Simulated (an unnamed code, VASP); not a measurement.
## InP (honeycomb InP, 3 layers, AB stacking): VASP beside the unnamed code

One calculation is typed for both programs; each brings its own data sets. How far apart do they land? Of the first pair: The structure shown is the start of the unnamed-code relaxation below; VASP solves that cell, so the two are compared at the walk's first step.

Program: the unnamed code. Level of theory: plane waves, with VASP 6.6.1 beside it; PBE with D3(BJ). Results are calculated unless marked as measured.

## Step 1: The starting structure

The cell holds 6 atoms: 3 P and 3 In. Its edges and angles: a = 4.250 Å, b = 4.250 Å, c = 25.100 Å, α = 90.0°, β = 90.0°, γ = 120.0°. Vacuum lies along c.

## Step 2: unnamed code: relaxation, PBE with D3(BJ)

The unnamed code runs on its default PAW (the set named soft_2) files.

The two programs are compared at the cell with which this relaxation starts, whose forces are those of its first step.

Contents of input.yaml:

```yaml
crystal:
  lattice:
    - [4.25, 0.0, 0.0]
    - [-2.125, 3.6806079661, 0.0]
    - [0.0, 0.0, 25.1]
  atoms:
    - { symbol: P, position: [0.6666666667, 0.3333333333, 0.3386454183] }
    - { symbol: In, position: [0.3333333333, 0.6666666667, 0.3585657371] }
    - { symbol: P, position: [0.0, 0.0, 0.4900398406] }
    - { symbol: In, position: [0.6666666667, 0.3333333333, 0.5099601594] }
    - { symbol: P, position: [0.6666666667, 0.3333333333, 0.6414342629] }
    - { symbol: In, position: [0.3333333333, 0.6666666667, 0.6613545817] }
kpoints:
  mp_grid: { grid: [6, 6, 1] }
hamiltonian:
  xc: pbe
  dispersion: d3bj
scf:
  occupations: { method: fermi_dirac, width: 0.05 }
  convergence: { dr2_threshold: 1.0e-08 }
efield:
  axis: 3
  dipole_correction: true
  ramp_position: 0.97
  ramp_width: 0.04
relax:
  f_tol: 0.01
  cell: { fix: [c, alpha, beta] }
output:
  write_potential: true
  write_density: true
  volumetric_format: npy
```

Started as:

```sh
> dft run input.yaml --threads 4 --pin off --max-ram 8192MiB --backend cpu --events-out ev --progress --plain --runs-dir out
```

Numbers of over 12 decimals in the logs are rounded to 6 here.

The log of the run:

```text
Warning: relax.cell: scf.convergence.dr2_threshold = 1e-8 eV is looser than the 6e-10 eV advised for a relaxation that steers and ends on the stress (1e-10 eV for each atom of the cell: 6). What an SCF threshold leaves in a stress goes as its square root, and in the free energy as the threshold itself, and one threshold admits the most on a small cell: [figures from the program's tests cut] Set scf.convergence.dr2_threshold to 6e-10 eV or tighter. The threshold is an SCF's pass mark: one that does not reach it within its budget of iterations ends unconverged, or closes short of it on a stop that the run arms, and scf.convergence.dr2_threshold's page says what that costs each kind of run
Engine: dft, aarch64-unknown-linux-gnu
Pseudopotentials: kind: paw
Pseudopotential: P, paw, valence charge 5, recommended cutoff 420 eV (normal), P.paw
Pseudopotential: In, paw, valence charge 13, recommended cutoff 420 eV (normal), In.paw
Functional definition: PBE
  parameter kappa = 0.804
  parameter beta = 0.066725
  exchange = pbe_x(kappa = kappa, mu = beta*pi^2/3)
  correlation = pbe_c(beta = beta)
Crystal: 6 atoms, lattice volume = 392.629 Å³
Basis set: ecut = 420 eV, 7613 PW (Γ), exchange–correlation on 60×60×360 points (8 copies of the dense FFT grid, shifted against one another)
Bands: 33, of which v1, the nominal top of the filled ones, is band 27 counted from 1 (26 counted from 0)
Symmetry: 6 space group operations
Space group: P3m1 (ITA 156), of the structure as read, at distance tolerance 7.3e-5 Å
k-points: 7 of 36 (time reversal used)
Non-local potential: P, projectors of the file, l = 0: 2, l = 1: 2, l = 2: 2
Non-local potential: In, projectors of the file, l = 0: 2, l = 1: 2, l = 2: 2, l = 3: 2
PAW form: soft (Blöchl's): semilocal exchange-correlation on the pseudo side does not see the compensation charge
PAW one-centre angular grid: P, 110 points (default); XC on 64 Gauss nodes
PAW one-centre angular grid: In, 590 points (default); XC on 64 Gauss nodes
Initial density: superposition of atomic densities (neutral atoms: chi_scale 0, normalization atom), corrected by the library's trained network
Initial wavefunctions: pseudopotential atomic-orbital guess
Functional: x = pbe(κ = 0.804, μ = 0.219515), c = pbe(β = 0.066725)
SCF iter   1: F=—  HF=-19060.967007 eV  |F-HF|=—  |Δ(HF+E_count)|=         —  Δρ=2.54e-3  dr2=4.24e-1  ethr=1.77e-3  p=0.113 e·Å  D=5.19e-2 V/Å  ΔV_dip=-1.30 eV  dr2_dipole=2.22e-1  V_vac-E_F(+/−)=3.96/5.27 eV  ⟨swp⟩=11.0  Hψ=1236  notcnv=0
efield: sawtooth ramp at fractional position 0.9700 (set: `efield.ramp_position`, or a place that a band, a saddle search or an elastic batch's reference lends), width 0.0400; the density the first Hamiltonian is built on has a dipole p = 0.113 e·Å; the dipole correction subtracts the counter field D = 5.19e-2 V/Å, which shifts the + side's vacuum level by -1.30 eV against the − side's; the planar-averaged density in the ramp window peaks in size at 2.1e-5 e/Å³
preconditioner: auto → Resta (q_TF=auto, 1.960 Å⁻¹)  ε∞=2.2  [insulator: Δε(μ)=0.538 eV  Ē_g=12.596 eV  σ=0.050 eV  W_gap=0.99  n_scr=56 (ndim 8)  ℏωp=13.8 eV  f_vac=0.527  D(μ)=0.03/eV (n_scr^D=0)  ε∞_Penn≈2.2  vacuum switching on, ρ_ref=1.2e-2 e/Å³]
SCF iter   2: F=—  HF=-19061.617770 eV  |F-HF|=—  |Δ(HF+E_count)|=   6.51e-1  Δρ=1.91e-2  dr2=4.49e1  ethr=7.86e-4  p=0.357 e·Å  D=1.64e-1 V/Å  ΔV_dip=-4.13 eV  dr2_dipole=2.75e1  V_vac-E_F(+/−)=2.16/6.29 eV  ⟨swp⟩=4.4  Hψ=479  notcnv=0  defer=5  recentre
preconditioner: auto → LDOS  [metal: Δε(μ)=0.145 eV  Ē_g=12.323 eV  σ=0.050 eV  W_gap=0.49  n_scr=56 (ndim 8)  ℏωp=13.8 eV  f_vac=0.527  D(μ)=4.99/eV (n_scr^D=12)  β→1.0]
SCF iter   3: F=—  HF=-19060.957953 eV  |F-HF|=—  |Δ(HF+E_count)|=   6.60e-1  Δρ=2.13e-3  dr2=3.41e-1  ethr=7.86e-4  p=0.120 e·Å  D=5.53e-2 V/Å  ΔV_dip=-1.39 eV  dr2_dipole=1.82e-1  V_vac-E_F(+/−)=3.92/5.30 eV  ⟨swp⟩=3.7  Hψ=420  notcnv=0  defer=2
SCF iter   4: F=—  HF=-19060.936488 eV  |F-HF|=—  |Δ(HF+E_count)|=   2.15e-2  Δρ=1.76e-3  dr2=2.19e-1  ethr=6.32e-4  p=0.142 e·Å  D=6.53e-2 V/Å  ΔV_dip=-1.64 eV  dr2_dipole=1.17e-1  V_vac-E_F(+/−)=3.78/5.42 eV  ⟨swp⟩=1.0  Hψ=287  notcnv=0  defer=3
SCF iter   5: F=—  HF=-19060.913842 eV  |F-HF|=—  |Δ(HF+E_count)|=   2.26e-2  Δρ=8.58e-4  dr2=3.27e-2  ethr=4.05e-4  p=0.176 e·Å  D=8.09e-2 V/Å  ΔV_dip=-2.03 eV  dr2_dipole=1.70e-2  V_vac-E_F(+/−)=3.55/5.59 eV  ⟨swp⟩=2.6  Hψ=258  notcnv=0  defer=3
[...]
efield: sawtooth ramp at fractional position 0.9700 (set: `efield.ramp_position`, or a place that a band, a saddle search or an elastic batch's reference lends), width 0.0400; the density the first Hamiltonian is built on has a dipole p = 0.221 e·Å; the dipole correction subtracts the counter field D = 1.04e-1 V/Å, which shifts the + side's vacuum level by -2.62 eV against the − side's; the planar-averaged density in the ramp window peaks in size at 1.3e-7 e/Å³
eigensolver tolerance schedule: the retry pair's looser diagonalisation over-reported the residual by 5933.54 of it (diagonalisation noise at an unbounded share of the residual, at the tolerance the schedule requests for it); recorded, not acted on — ethr = c·dr2/N_el stays at c = 1.0e-1
preconditioner: auto → LDOS  [insulator: Δε(μ)=0.200 eV  Ē_g=12.569 eV  σ=0.050 eV  W_gap=0.72  n_scr=56 (ndim 8)  ℏωp=13.9 eV  f_vac=0.555  D(μ)=0.69/eV (n_scr^D=4)  ε∞_Penn≈2.2  β→1.0]
SCF iter   2: F=—  HF=-19061.093362 eV  |F-HF|=—  |Δ(HF+E_count)|=   1.34e-4  Δρ=2.19e-5  dr2=1.65e-6  ethr=1.46e-9  p=0.221 e·Å  D=1.04e-1 V/Å  ΔV_dip=-2.62 eV  dr2_dipole=9.25e-8  V_vac-E_F(+/−)=3.05/5.67 eV  ⟨swp⟩=4.4  Hψ=774  notcnv=0
SCF iter   3: F=—  HF=-19061.093361 eV  |F-HF|=—  |Δ(HF+E_count)|=   6.18e-7  Δρ=4.34e-6  dr2=6.41e-8  ethr=1.46e-9  p=0.221 e·Å  D=1.04e-1 V/Å  ΔV_dip=-2.62 eV  dr2_dipole=1.03e-8  V_vac-E_F(+/−)=3.05/5.67 eV  ⟨swp⟩=2.0  Hψ=419  notcnv=0
SCF iter   4: F=—  HF=-19061.093361 eV  |F-HF|=—  |Δ(HF+E_count)|=   5.00e-9  Δρ=9.58e-7  dr2=1.16e-8  ethr=1.19e-10  p=0.221 e·Å  D=1.04e-1 V/Å  ΔV_dip=-2.62 eV  dr2_dipole=3.12e-9  V_vac-E_F(+/−)=3.05/5.67 eV  ⟨swp⟩=2.0  Hψ=294  notcnv=0
SCF iter   5: F=-19061.093361 eV  HF=-19061.093361 eV  |F-HF|=9.50e-10  |Δ(HF+E_count)|=  5.28e-10  Δρ=5.20e-7  dr2=1.70e-9  ethr=1.85e-11  p=0.221 e·Å  D=1.04e-1 V/Å  ΔV_dip=-2.62 eV  dr2_dipole=3.99e-12  V_vac-E_F(+/−)=3.05/5.67 eV  ⟨swp⟩=13.1  Hψ=1764  notcnv=0
SCF 8 converged in 5 iterations: F = -19061.093361 eV  dr2 = 1.70e-9
relax step   8: F+E_penalty+E_count = -19061.09336104 eV  Δ(F+E_penalty+E_count) = +8.089e-4 eV  max|allowed force component| = 5.834e-3 eV/Å  Δτ_max = 0.0000 Å  P = -0.016 GPa  Ω = 383.581 Å³  fix = [c, alpha, beta]  reactions: c -0.002 GPa  stress off target by 2.31e-2 GPa on what of the cell is left free  SCF on the basis re-selected at this cell (its energy is not comparable with the rows above)  (5 SCF iters)
basis re-selected at this cell: Δ(F+E_penalty+E_count) = +8.089e-4 eV, ΔP = -0.001 GPa vs the last step (what re-selecting the basis moved, of the pressure what is left beyond the Pulay correction that the steps carried, after the strain that the cell walked since its last selection, with what the two solves' SCF thresholds leave and, on support functions, any second-order correction that the steps lacked; it is no m [...]
WARN: The output density's exchange-correlation potential varies sharply where the density is thin. Do not read a vacuum level from v_tot or v_xc, or from such a field of the output density. On a cell that repeats whose density bears no net charge and no dipole along the vacuum's axis use v_es (v_loc + v_h of the components); under efield.dipole_correction with no amplitude use v_es + v_field, which holds any externa [...]
SCF converged after 5 iterations
Free energy (F): -19061.093361 eV
Harris-Foulkes:  -19061.093361 eV  (|F-HF|=9.50e-10)
Internal energy: -19061.085646 eV  (E = F + TS)
E sigma→0 (E₀):  -19061.089504 eV
Entropy (-TS):   -0.007715 eV (-1.286 meV/atom)
Fermi energy:    0.213043 eV
Dipole field:    D = 0.104314 V/Å  (p = 0.221125 e·Å, saw-weighted, corrected)
Work function:   Φ+ = 3.0526 eV   Φ− = 5.6709 eV
Levels:          The Fermi level and band energies are counted from a zero that moves with the ramp; work functions are not
--- Per-component energies (eV) ---
  E_band       = -537.932640
  E_kinetic    = 934.236250
  E_local      = -30958.127420  (includes V_loc(G=0)·N_el)
  E_nonlocal   = 1203.584139
  E_hartree    = 14846.425858
  E_xc         = -827.126797
  E_vxc        = -475.696645  (∫ρ·V_xc dr)
  E_paw        = -14172.786299  (= ΣΔE_a)
  E_vpaw       = -932.589881  (= ΣTr[D̂ρ^β])
  E_aug_tail   = 0.000088  (compensation charges beyond the density's cutoff)
  E_efield     = 0.011533  (sawtooth field / dipole correction)
  E_vefield    = -2.191601  (∫n·V_field dr)
  E_ewald      = 9914.119043
  E_disp       = -1.422041  (pairwise vdW)
  E_smearing   = -0.007715  (= −TS)
  E_closure    = 0.000000  (closes the sum)
  Σ components = -19061.093361   (vs F -19061.093361, Δ=0.00e0)
--- Forces (eV/Å), atoms counted from 1 ---
  atom   1  P      0.00000000    -0.00000000     0.00049382
  atom   2  In    -0.00000000     0.00000000    -0.00254513
  atom   3  P      0.00000000    -0.00000000     0.00583321
  atom   4  In    -0.00000000     0.00000000    -0.00377432
  atom   5  P      0.00000000    -0.00000000    -0.00163713
  atom   6  In    -0.00000000     0.00000000     0.00162218
  max |Σ_I F_I| component: 7.37e-6 eV/Å
--- Stress (GPa, compression-positive) ---
       -0.023112      -0.000000      -0.000000
       -0.000000      -0.023112       0.000000
       -0.000000       0.000000      -0.001919
  P = ⅓ Tr σ = -0.0160 GPa (-0.160 kbar)
--- Band table (eV; the first three rows and the last of 7) ---
  k-point 0: bands = [... 23 lower, -0.3976, -0.3976, 0.0424, 0.0424, 0.2764, 1.1443, 1.5299, 1.8695, ... 2 higher]
  k-point 1: bands = [... 23 lower, -1.4584, -0.8324, -0.2907, -0.2515, 0.8311, 1.7166, 2.4352, 2.6937, ... 2 higher]
  k-point 2: bands = [... 23 lower, -1.4757, -1.3318, -0.8581, -0.1915, 0.5934, 1.4606, 1.9782, 2.8449, ... 2 higher]
  k-point 6: bands = [... 23 lower, -2.7363, -2.3306, -0.5046, 0.0759, 0.3834, 2.1083, 3.0326, 3.6032, ... 2 higher]
--- Relaxed structure (7 steps of the walk, 7 accepted, 1 SCFs on fresh bases) ---
  F+E_penalty+E_count = -19061.09336104 eV   max|allowed force component| = 5.834e-3 eV/Å   (the final SCF, on the basis selected at the relaxed cell)
  cell:  # Å, volume = 383.5809 Å³
    - [4.200745, 0, 0]
    - [-2.100372, 3.637952, 0]
    - [0, 0, 25.1]
  atoms:
    - { symbol: P, position: [0.666667, 0.333333, 0.352933] }
    - { symbol: In, position: [0.333333, 0.666667, 0.376196] }
    - { symbol: P, position: [-2.673302170689894e-17, -1.850371707681668e-17, 0.485324] }
    - { symbol: In, position: [0.666667, 0.333333, 0.513486] }
    - { symbol: P, position: [0.666667, 0.333333, 0.623512] }
    - { symbol: In, position: [0.333333, 0.666667, 0.648548] }
```

Elapsed: 18 s, on 4 threads of Arm Neoverse V2, shared host; peak memory 0.67 GiB.

## Step 3: VASP: single point, PBE with D3(BJ), start cell, pair 1

The same cell, functional, mesh and smearing now go to VASP, with its own data sets.

Lines of VASP's logs that name or quote its potential files are left out.

Contents of INCAR:

```
SYSTEM = InP
PREC = Accurate
ENCUT = 400
EDIFF = 1E-06
NELM = 120
ISMEAR = -1
SIGMA = 0.05
LREAL = .FALSE.
ALGO = Normal
GGA = PE
IVDW = 12
NBANDS = 33
LORBIT = 11
LWAVE = .FALSE.
LCHARG = .FALSE.
ISIF = 2
LDIPOL = .TRUE.
IDIPOL = 3
DIPOL = 0.5 0.5 0.5
LVHAR = .TRUE.
LASPH = .TRUE.
GGA_COMPAT = .FALSE.
EFERMI = MIDGAP
NELMDL = -8
KPAR = 2
```

Contents of POSCAR:

```
InP
1.0
    4.2500000000      0.0000000000      0.0000000000
   -2.1250000000      3.6806080000      0.0000000000
    0.0000000000      0.0000000000     25.1000000000
P In
3 3
Direct
    0.6666666214      0.3333332428      0.3386454183
    0.0000000000      0.0000000000      0.4900398406
    0.6666666214      0.3333332428      0.6414342629
    0.3333333786      0.6666667572      0.3585657371
    0.6666666214      0.3333332428      0.5099601594
    0.3333333786      0.6666667572      0.6613545817
```

Contents of KPOINTS:

```
Automatic mesh
0
Gamma
6 6 1
0 0 0
```

Potentials, in the order of the species: P and In_d (PBE family, release 64).

Started as:

```sh
> mpirun -np 2 vasp_std
```

The log of the run:

```text
[banner, memory and clock lines left out]
running    2 mpi-ranks, on    1 nodes
 distrk:  each k-point on    1 cores,    2 groups
 distr:  one band on    1 cores,    1 groups

 POSCAR found type information on POSCAR P In
 POSCAR found :  2 types and       6 ions
 LDA part: xc-table for (Slater+PW92), standard interpolation
 POSCAR, INCAR and KPOINTS ok, starting setup
 FFT: planning ... GRIDC
 FFT: planning ... GRID_SOFT
 FFT: planning ... GRID
 WAVECAR not read
 entering main loop
       N       E                     dE             d eps       ncg     rms          rms(c)
DAV:   1     0.417016066260E+03    0.41702E+03   -0.20461E+04   510   0.118E+03
DAV:   2     0.198229195255E+02   -0.39719E+03   -0.39126E+03   517   0.327E+02
DAV:   3    -0.231566710046E+02   -0.42980E+02   -0.42842E+02   579   0.146E+02
DAV:   4    -0.246823202397E+02   -0.15256E+01   -0.15233E+01   561   0.326E+01
DAV:   5    -0.247485085041E+02   -0.66188E-01   -0.66181E-01   658   0.549E+00
DAV:   6    -0.247505421223E+02   -0.20336E-02   -0.20336E-02   722   0.889E-01
DAV:   7    -0.247506142552E+02   -0.72133E-04   -0.72132E-04   745   0.152E-01
DAV:   8    -0.247506157110E+02   -0.14559E-05   -0.14560E-05   690   0.225E-02    0.912E+00
DAV:   9    -0.228637822209E+02    0.18868E+01   -0.54601E+00   675   0.278E+01    0.566E+00
DAV:  10    -0.228731035561E+02   -0.93213E-02   -0.24373E+00   599   0.747E+00    0.231E+00
DAV:  11    -0.228613063418E+02    0.11797E-01   -0.15911E-01   603   0.323E+00    0.141E+00
DAV:  12    -0.228576860062E+02    0.36203E-02   -0.76020E-02   652   0.118E+00    0.533E-01
DAV:  13    -0.228565535999E+02    0.11324E-02   -0.45970E-02   610   0.818E-01    0.253E-01
DAV:  14    -0.228557137289E+02    0.83987E-03   -0.13414E-02   635   0.649E-01    0.165E-01
[...]
DAV:  22    -0.228557740628E+02   -0.17656E-04   -0.19750E-06   431   0.517E-03    0.270E-03
DAV:  23    -0.228558095328E+02   -0.35470E-04   -0.15108E-06   400   0.409E-03    0.144E-03
DAV:  24    -0.228558245428E+02   -0.15010E-04   -0.21719E-06   400   0.360E-03    0.234E-03
DAV:  25    -0.228558428538E+02   -0.18311E-04   -0.95609E-07   360   0.289E-03    0.138E-03
DAV:  26    -0.228558480263E+02   -0.51725E-05   -0.20608E-07   353   0.250E-03    0.513E-04
DAV:  27    -0.228558515373E+02   -0.35110E-05   -0.15952E-07   343   0.124E-03    0.335E-04
DAV:  28    -0.228558529649E+02   -0.14276E-05   -0.51032E-08   358   0.765E-04    0.247E-04
DAV:  29    -0.228558534432E+02   -0.47831E-06   -0.94261E-09   341   0.504E-04
   1 F= -.24124959E+02 E0= -.24120291E+02  d E =-.933612E-02
```

(Part 1 of 2 ends here.)

[Lines on the potential files, build, host, timing and source positions are cut from VASP's logs without a mark.]

[Logs are printed without paths, hosts, clocks, repeated set-up lines and the standing remarks that a program may print on its own settings, such as how far it seeks lower states.]

[Hosts, paths, dates, database ids (printed as entryN), source tags and the programs' standing remarks are cut or masked in the printed files.]

[VASP runs that did not converge can be left out without a line of their own.]
